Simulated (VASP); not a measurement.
Input:

```
CELL_PARAMETERS angstrom
      4.18510     0.00000     0.00000
      0.00000     4.18510     0.00000
      0.00000     0.00000     4.18510
ATOMIC_POSITIONS crystal
  Rb 0.00000 0.00000 0.00000
  V  0.50000 0.50000 0.50000
  F  0.00000 0.50000 0.50000
  F  0.50000 0.00000 0.50000
  F  0.50000 0.50000 0.00000
```

Computed with r2SCAN meta-GGA, VASP's PBE PAW potentials (set 64) (plane waves; VASP). Run with 520 eV cut-off, 6×6×6 Γ-centred mesh, tetrahedra with Blöchl corrections, potentials Rb_sv V_sv F.

The run has a spin-polarised start. Other spin orders were not tried in this run.

Task: Give the spin-up energies of bands 15 to 25 at the high-symmetry points, in eV from the valence-band maximum.

Result: 
| band | Γ | X | M | R |
|---|---|---|---|---|
| 15 | -6.47 | -7.02 | -7.21 | -7.24 |
| 16 | -6.47 | -6.75 | -7.00 | -7.24 |
| 17 | -6.47 | -6.75 | -7.00 | -7.24 |
| 18 | -6.14 | -6.66 | -6.48 | -5.95 |
| 19 | -6.14 | -6.38 | -6.48 | -5.95 |
| 20 | -6.14 | -6.38 | -5.96 | -5.95 |
| 21 | -1.07 | -1.02 | -0.43 | 0.00 |
| 22 | -1.07 | -0.43 | -0.43 | 0.00 |
| 23 | -1.06 | -0.42 | -0.01 | 0.00 |
| 24 | 2.01 | 2.07 | 2.33 | 4.02 |
| 25 | 2.01 | 2.80 | 4.02 | 4.02 |

Task: Give the spin-down energies of bands 15 to 25 at the high-symmetry points, in eV from the valence-band maximum.

Result: 
```
band      Γ      X      M      R
----  -----  -----  -----  -----
15    -6.36  -6.89  -7.17  -6.98
16    -6.36  -6.55  -6.77  -6.98
17    -6.36  -6.52  -6.77  -6.98
18    -6.07  -6.52  -6.36  -5.83
19    -6.07  -6.31  -6.36  -5.83
20    -6.07  -6.31  -5.85  -5.83
21     2.56   3.15   3.56   4.26
22     2.96   3.35   3.66   4.26
23     2.96   3.75   3.66   4.26
24     2.96   3.75   4.16   5.21
25     3.23   4.04   5.20   5.24
```

The gap is indirect, 2.01 eV, from the valence maximum at R to the conduction minimum at Γ.

The structure comes from a computed database's RbVF3 entry (Pm-3m); how it stands against other phases isn't given here. It was relaxed first.
